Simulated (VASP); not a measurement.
Here is the system:

```
CELL_PARAMETERS angstrom
      1.81353    -3.14112     0.00000
      1.81353     3.14112     0.00000
      0.00000     0.00000     5.43751
ATOMIC_POSITIONS crystal
  Mn 0.00000 0.00000 0.50000
  Mn 0.00000 0.00000 0.00000
  As 0.33333 0.66667 0.25000
  As 0.66667 0.33333 0.75000
```
Starting moments (μB, in the order of the record's atoms Mn Mn As As): 2.7 2.7 -0.1 -0.1.

All values below come from rev-vdW-DF2, VASP's PBE PAW potentials (set 64) (plane waves; VASP 6.6.1). Numerical set-up: 520 eV cut-off, 9×9×5 Γ-centred mesh, first-order Methfessel-Paxton smearing of 0.10 eV, potentials Mn_pv As.

Question: Estimate the cell moment, energy per atom (σ→0), band gap (on the k-mesh) with the smallest direct gap where there is one.

Answer: 
| Property | Value |
|---|---|
| band gap (on the k-mesh) | none (metal, semimetal or under 0.01 eV) |
| cell moment | 5.39 μB |
| energy per atom (σ→0) | -4.987 eV/atom |

Question: Give the moment on each site (PAW-sphere projection).

Answer: 
```json
[
 {"site": "Mn1", "moment (μB)": "2.73"},
 {"site": "Mn2", "moment (μB)": "2.73"},
 {"site": "As3", "moment (μB)": "-0.10"},
 {"site": "As4", "moment (μB)": "-0.10"}
]
```

The compound is MnAs in the NiAs type structure. It was relaxed first, which changed the volume by -9 %. The start is the result of an earlier pass.
